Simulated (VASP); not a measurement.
Computed with PBE GGA with D3 dispersion (Becke-Johnson damping), VASP's PBE PAW potentials (set 64) (plane waves; VASP).

Input for VASP

INCAR:
```
# general
SYSTEM   =  MnSb
PREC     =  Accurate
ENCUT    =  520
LREAL    =  .False.
LASPH    =  .True.

# electronic loop
EDIFF    =  1E-6
NELM     =  100
ALGO     =  Normal
LMAXMIX  =  4

# smearing
ISMEAR   =  1
SIGMA    =  0.1

# functional
GGA      =  PE
IVDW     =  12

# spin
ISPIN    =  2
MAGMOM   =  3.6 3.6 0.0 0.0

# ions
IBRION   =  2
NSW      =  60
ISIF     =  3
EDIFFG   =  -0.02

# output
LWAVE    =  .False.
LCHARG   =  .False.
LORBIT   =  10
```

### POSCAR
```
MnSb
1
    1.9952194810    -3.4558215874     0.0000000000
    1.9952194810     3.4558215874     0.0000000000
   -0.0000000000     0.0000000000     5.5412669987
Mn Sb
2 2
Direct
  1.0000000000   1.0000000000   0.5000000000
  1.0000000000   1.0000000000   1.0000000000
  0.3333330000   0.6666670000   0.2500000000
  0.6666670000   0.3333330000   0.7500000000
```

KPOINTS:
```
Regular mesh
0
Gamma
  8 8 5
```

POTCAR, in this order: Mn_pv Sb (PBE.64 set). Program: vasp_std.

Output

File OUTCAR:
```
 ion  position               nearest neighbor table
   1  0.000  0.000  0.500-   3 2.69   4 2.69   4 2.69   3 2.69   4 2.69   3 2.69   2 2.77   2 2.77
  LATTYP: Found a hexagonal cell.
 ALAT       =     3.9904390261
 C/A-ratio  =     1.3886359276
 Subroutine PRICEL returns:
 Original cell was already a primitive cell.
 Subroutine GETGRP returns: Found 24 space group operations
The static configuration has the point symmetry D_3d.
 The point group associated with its full space group is D_6h.
The dynamic configuration has the point symmetry D_3d.
The overall configuration has the point symmetry D_3d.
 Subroutine INISYM returns: Found 24 space group operations
 Subroutine IBZKPT returns following result:
 Found     30 irreducible k-points:

 Following reciprocal coordinates:
            Coordinates               Weight
  0.000000  0.000000  0.000000      1.000000
  0.125000  0.000000  0.000000      6.000000
  0.250000  0.000000  0.000000      6.000000
  0.375000 -0.000000  0.000000      6.000000
  0.500000  0.000000  0.000000      3.000000
  0.125000  0.125000  0.000000      6.000000
  0.250000  0.125000  0.000000     12.000000
  0.375000  0.125000  0.000000     12.000000
  0.250000  0.250000  0.000000      6.000000
  0.375000  0.250000  0.000000      6.000000
  0.000000  0.000000  0.200000      2.000000
  0.125000  0.000000  0.200000     12.000000
  0.250000  0.000000  0.200000     12.000000
  0.375000 -0.000000  0.200000     12.000000
  0.500000  0.000000  0.200000      6.000000
  0.125000  0.125000  0.200000     12.000000
  0.250000  0.125000  0.200000     24.000000
  0.375000  0.125000  0.200000     24.000000
  0.250000  0.250000  0.200000     12.000000
  0.375000  0.250000  0.200000     12.000000
  0.000000  0.000000  0.400000      2.000000
  0.125000  0.000000  0.400000     12.000000
...
```

### OSZICAR
```
       N       E                     dE             d eps       ncg     rms          rms(c)
DAV:   1     0.316528870401E+03    0.31653E+03   -0.19214E+04  3520   0.140E+03
DAV:   2    -0.106215088077E+02   -0.32715E+03   -0.31619E+03  3184   0.387E+02
DAV:   3    -0.276007941171E+02   -0.16979E+02   -0.16418E+02  3716   0.963E+01
DAV:   4    -0.279654476049E+02   -0.36465E+00   -0.36359E+00  3442   0.138E+01
DAV:   5    -0.279727754460E+02   -0.73278E-02   -0.73269E-02  3574   0.228E+00    0.158E+01
DAV:   6    -0.289270996587E+02   -0.95432E+00   -0.26691E+01  3358   0.532E+01    0.177E+01
DAV:   7    -0.262912573859E+02    0.26358E+01   -0.11191E+01  3264   0.371E+01    0.567E+00
DAV:   8    -0.263255109340E+02   -0.34254E-01   -0.59614E-01  3296   0.444E+00    0.246E+00
DAV:   9    -0.263079278949E+02    0.17583E-01   -0.12863E-01  3322   0.312E+00    0.903E-01
DAV:  10    -0.263095143161E+02   -0.15864E-02   -0.99477E-03  3428   0.813E-01    0.498E-01
DAV:  11    -0.263099063143E+02   -0.39200E-03   -0.87816E-04  3388   0.214E-01    0.231E-01
DAV:  12    -0.263099168776E+02   -0.10563E-04   -0.29386E-04  3624   0.138E-01    0.103E-01
DAV:  13    -0.263099150450E+02    0.18326E-05   -0.72141E-05  3500   0.619E-02    0.448E-02
DAV:  14    -0.263099202531E+02   -0.52081E-05   -0.14280E-05  3362   0.257E-02    0.143E-02
DAV:  15    -0.263099194647E+02    0.78839E-06   -0.11611E-06  2052   0.106E-02
   1 F= -.28063909E+02 E0= -.28063690E+02  d E =-.280639E+02  mag=     5.8483
       N       E                     dE             d eps       ncg     rms          rms(c)
DAV:   1    -0.263247844941E+02   -0.14864E-01   -0.38188E-01  3230   0.598E+00    0.137E+00
DAV:   2    -0.263245177321E+02    0.26676E-03   -0.18564E-01  3286   0.504E+00    0.152E+00
DAV:   3    -0.263043851031E+02    0.20133E-01   -0.54748E-02  3294   0.271E+00    0.301E-01
DAV:   4    -0.263036128451E+02    0.77226E-03   -0.45195E-03  3242   0.313E-01    0.178E-01
DAV:   5    -0.263033748829E+02    0.23796E-03   -0.78639E-04  3390   0.289E-01    0.612E-02
DAV:   6    -0.263033677696E+02    0.71133E-05   -0.41424E-05  3282   0.490E-02    0.328E-02
DAV:   7    -0.263033678523E+02   -0.82680E-07   -0.87286E-06  3412   0.244E-02
   2 F= -.28065605E+02 E0= -.28065454E+02  d E =-.169571E-02  mag=     5.8013
       N       E                     dE             d eps       ncg     rms          rms(c)
DAV:   1    -0.263119607003E+02   -0.85929E-02   -0.27068E-01  3224   0.504E+00    0.115E+00
DAV:   2    -0.263120593848E+02   -0.98684E-04   -0.13449E-01  3284   0.427E+00    0.129E+00
DAV:   3    -0.262975053920E+02    0.14554E-01   -0.39760E-02  3280   0.229E+00    0.252E-01
DAV:   4    -0.262969873063E+02    0.51809E-03   -0.31859E-03  3234   0.263E-01    0.151E-01
DAV:   5    -0.262968154440E+02    0.17186E-03   -0.55863E-04  3382   0.244E-01    0.522E-02
DAV:   6    -0.262968110428E+02    0.44012E-05   -0.30173E-05  3278   0.416E-02    0.274E-02
DAV:   7    -0.262968115346E+02   -0.49183E-06   -0.60789E-06  3348   0.206E-02
   3 F= -.28066019E+02 E0= -.28065967E+02  d E =-.211051E-02  mag=     5.7655
       N       E                     dE             d eps       ncg     rms          rms(c)
DAV:   1    -0.263247250038E+02   -0.27914E-01   -0.32259E-01  3256   0.550E+00    0.136E+00
DAV:   2    -0.263284846002E+02   -0.37596E-02   -0.22885E-01  3334   0.516E+00    0.166E+00
DAV:   3    -0.263050686522E+02    0.23416E-01   -0.64919E-02  3298   0.288E+00    0.280E-01
DAV:   4    -0.263045490456E+02    0.51961E-03   -0.37483E-03  3260   0.339E-01    0.174E-01
DAV:   5    -0.263043024654E+02    0.24658E-03   -0.81227E-04  3464   0.262E-01    0.545E-02
DAV:   6    -0.263043068324E+02   -0.43670E-05   -0.50464E-05  3260   0.559E-02    0.261E-02
DAV:   7    -0.263043123831E+02   -0.55507E-05   -0.65157E-06  3334   0.191E-02    0.100E-02
DAV:   8    -0.263043129867E+02   -0.60355E-06   -0.48989E-07  1608   0.647E-03
   4 F= -.28066559E+02 E0= -.28066553E+02  d E =-.539094E-03  mag=     5.7941
```

**OUTCAR**
```
------------------------ aborting loop because EDIFF is reached ----------------------------------------
 Edisp (eV)   -1.76225
  FORCE on cell =-STRESS in cart. coord.  units (eV):
  Direction    XX          YY          ZZ          XY          YZ          ZX
  --------------------------------------------------------------------------------------
  Total       0.00688     0.00688     0.03757    -0.00000     0.00000    -0.00000
  in kB       0.14496     0.14496     0.79130    -0.00000     0.00000    -0.00000
  external pressure =        0.36 kB  Pullay stress =        0.00 kB
  volume of cell :       76.07
      direct lattice vectors                 reciprocal lattice vectors
     2.002914644 -3.469150001  0.000000000     0.249636200 -0.144127524 -0.000000000
     2.002914644  3.469150001  0.000000000     0.249636200  0.144127524  0.000000000
    -0.000000000 -0.000000000  5.473838682    -0.000000000 -0.000000000  0.182687152
 POSITION                                       TOTAL-FORCE (eV/Angst)
 -----------------------------------------------------------------------------------
      0.00000     -0.00000      2.73692         0.000000      0.000000     -0.000000
      0.00000     -0.00000      0.00000         0.000000      0.000000     -0.000000
      2.00291      1.15639      1.36846         0.000000      0.000000      0.000000
      2.00291     -1.15639      4.10538        -0.000000     -0.000000      0.000000
 -----------------------------------------------------------------------------------
    total drift:                                0.000000      0.000000      0.000000
  FREE ENERGIE OF THE ION-ELECTRON SYSTEM (eV)
  ---------------------------------------------------
  free  energy   TOTEN  =       -28.0665585681 eV

  energy  without entropy=      -28.0665408692  energy(sigma->0) =      -28.06655267

 total charge

# of ion       s       p       d       tot
------------------------------------------
    1        0.296   6.258   5.128  11.682
    2        0.296   6.258   5.128  11.682
    3        1.121   1.315   0.061   2.497
    4        1.121   1.315   0.061   2.497
--------------------------------------------------
tot          2.833  15.146  10.378  28.358

 magnetization (x)

# of ion       s       p       d       tot
------------------------------------------
    1        0.030   0.028   2.885   2.943
    2        0.030   0.028   2.885   2.943
    3       -0.005  -0.120   0.006  -0.118
    4       -0.005  -0.120   0.006  -0.118
--------------------------------------------------
tot          0.051  -0.184   5.782   5.649

 reached required accuracy - stopping structural energy minimisation
```
(Selected blocks of OUTCAR.)

CONTCAR:
```
MnSb
   1.00000000000000
     2.0029146436172014   -3.4691500008832934    0.0000000000000000
     2.0029146436172014    3.4691500008832934    0.0000000000000000
    -0.0000000000000000   -0.0000000000000000    5.4738386819257832
  Mn              Sb
     2     2
Direct
     0.0000000000000000    0.0000000000000000    0.5000000000000000
     0.0000000000000000    0.0000000000000000    0.0000000000000000
     0.3333330000000032    0.6666669999999968    0.2500000000000000
     0.6666669999999968    0.3333330000000032    0.7500000000000000
```

The moments were started parallel, and other spin orders were not tried in this run.

The compound is MnSb in the NiAs type structure. This run relaxes it. Symmetry was kept, so distortions that lower it aren't found. The start is the result of an earlier pass.
